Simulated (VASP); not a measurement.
A cell of Si (diamond) near equilibrium:

```yaml
crystal:
  lattice:
    - [0.00000, 2.73421, 2.73421]
    - [2.73421, 0.00000, 2.73421]
    - [2.73421, 2.73421, 0.00000]
  atoms:
    - { symbol: Si, position: [0.00000, 0.00000, 0.00000] }
    - { symbol: Si, position: [0.25000, 0.25000, 0.25000] }
```

Calculation: PBE GGA, VASP's PBE PAW potentials (set 64) (plane waves; VASP 6.6.1).

```json
[
 {"run": "as it is", "ΔE (meV/atom)": "0.0", "σxx": "0.01", "σyy": "0.01", "σzz": "0.01", "largest shear component, with its sign (GPa)": "0.00", "largest force (eV/Å)": "0.000", "gap (eV)": "0.65"},
 {"run": "after one change", "ΔE (meV/atom)": "126.4", "σxx": "-0.46", "σyy": "2.09", "σzz": "2.09", "largest shear component, with its sign (GPa)": "-7.65", "largest force (eV/Å)": "2.415", "gap (eV)": "0.00"}
]
```
Stress is in GPa, positive when the cell is compressed; gaps are those on the k-mesh, and 0.00 means metallic.

Question: Which change was made?
(A) atom 1 (Si) moved by 0.050 Å along x
(B) atom 1 (Si) moved by -0.200 Å along x
(C) uniaxial strain of +2.0 % along z
(D) isotropic strain of +0.5 %

Answer: B, atom 1 (Si) moved by -0.200 Å along x

The compound is Si in the diamond structure.
